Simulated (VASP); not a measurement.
OSZICAR of a VASP run on Os (space group Fm-3m):

**OSZICAR**
```
       N       E                     dE             d eps       ncg     rms          rms(c)
DAV:   1    -0.214180673859E+02   -0.21418E+02   -0.39066E+03  2232   0.773E+02
DAV:   2    -0.535855982561E+02   -0.32168E+02   -0.30290E+02  1984   0.205E+02
DAV:   3    -0.542064438228E+02   -0.62085E+00   -0.61860E+00  2656   0.258E+01
DAV:   4    -0.542078250044E+02   -0.13812E-02   -0.13808E-02  2592   0.124E+00
DAV:   5    -0.542078264521E+02   -0.14477E-05   -0.14465E-05  2736   0.197E-02    0.156E+01
DAV:   6    -0.524724849647E+02    0.17353E+01   -0.95658E-01  2248   0.773E+00    0.695E+00
DAV:   7    -0.527165669249E+02   -0.24408E+00   -0.19773E-01  2368   0.548E+00    0.132E+00
DAV:   8    -0.528154448924E+02   -0.98878E-01   -0.52215E-02  2000   0.259E+00    0.731E-01
DAV:   9    -0.528513779935E+02   -0.35933E-01   -0.89550E-03  2360   0.856E-01    0.666E-02
DAV:  10    -0.528607583464E+02   -0.93804E-02   -0.66921E-04  2040   0.210E-01    0.761E-02
DAV:  11    -0.528624079239E+02   -0.16496E-02   -0.19404E-03  2248   0.374E-01    0.371E-02
DAV:  12    -0.528625597310E+02   -0.15181E-03   -0.49793E-05  2152   0.719E-02    0.243E-02
DAV:  13    -0.528628137162E+02   -0.25399E-03   -0.16811E-04  2112   0.111E-01    0.154E-02
DAV:  14    -0.528628228953E+02   -0.91791E-05   -0.11454E-05  2096   0.344E-02    0.238E-03
DAV:  15    -0.528628253112E+02   -0.24159E-05   -0.17892E-06  2144   0.126E-02    0.271E-03
DAV:  16    -0.528628251793E+02    0.13190E-06   -0.28240E-07  1080   0.518E-03
   1 F= -.52862825E+02 E0= -.52862851E+02  d E =-.528628E+02
       N       E                     dE             d eps       ncg     rms          rms(c)
DAV:   1    -0.528632474743E+02   -0.42216E-03   -0.46234E-02  2104   0.197E+00    0.553E-01
DAV:   2    -0.528621929037E+02    0.10546E-02   -0.21794E-03  2352   0.427E-01    0.208E-01
DAV:   3    -0.528619992833E+02    0.19362E-03   -0.56728E-04  2384   0.245E-01    0.284E-02
DAV:   4    -0.528621105546E+02   -0.11127E-03   -0.88166E-05  2056   0.696E-02    0.124E-02
DAV:   5    -0.528621069924E+02    0.35622E-05   -0.47594E-06  2256   0.204E-02    0.573E-03
DAV:   6    -0.528621173185E+02   -0.10326E-04   -0.43211E-06  2504   0.191E-02    0.157E-03
DAV:   7    -0.528621138591E+02    0.34594E-05   -0.47627E-07  1040   0.751E-03    0.174E-03
DAV:   8    -0.528621150061E+02   -0.11469E-05   -0.72378E-08  1008   0.386E-03    0.324E-04
DAV:   9    -0.528621149752E+02    0.30895E-07   -0.34476E-09   992   0.559E-04
   2 F= -.52862115E+02 E0= -.52862137E+02  d E =0.710204E-03
       N       E                     dE             d eps       ncg     rms          rms(c)
DAV:   1    -0.528636411758E+02   -0.15262E-02   -0.30592E-02  2120   0.159E+00    0.447E-01
DAV:   2    -0.528629236917E+02    0.71748E-03   -0.14600E-03  2376   0.347E-01    0.170E-01
DAV:   3    -0.528627943359E+02    0.12936E-03   -0.37567E-04  2368   0.199E-01    0.240E-02
DAV:   4    -0.528628577618E+02   -0.63426E-04   -0.58354E-05  2072   0.561E-02    0.947E-03
DAV:   5    -0.528628638034E+02   -0.60416E-05   -0.29603E-06  2232   0.162E-02    0.501E-03
DAV:   6    -0.528628596331E+02    0.41702E-05   -0.26703E-06  2352   0.154E-02    0.137E-03
DAV:   7    -0.528628641680E+02   -0.45349E-05   -0.36180E-07   992   0.666E-03    0.147E-03
DAV:   8    -0.528628633560E+02    0.81198E-06   -0.51367E-08  1008   0.325E-03
   3 F= -.52862863E+02 E0= -.52862888E+02  d E =-.381767E-04
```

Problem. Which electronic solver shows in the log?

Solution. It is blocked Davidson (ALGO = Normal, or the opening steps of other solvers). The INCAR had ALGO = Normal.

Problem. Can the final energy be trusted as converged?

Solution. The run converged. It stopped with EDIFF = 1E-6, NELM = 100, NSW = 60 and EDIFFG = -0.01 after 3 ionic steps (r2SCAN meta-GGA, plane waves, VASP's PBE PAW potentials (set 64)).

The structure comes from a measured Os entry (Fm-3m) of the Crystallography Open Database, whose conditions weren't checked. Osmium's stable phase is hcp, so this fcc cell isn't its ground state. This run relaxes it. Symmetry was kept, so distortions that lower it aren't found. The start is the result of an earlier pass.
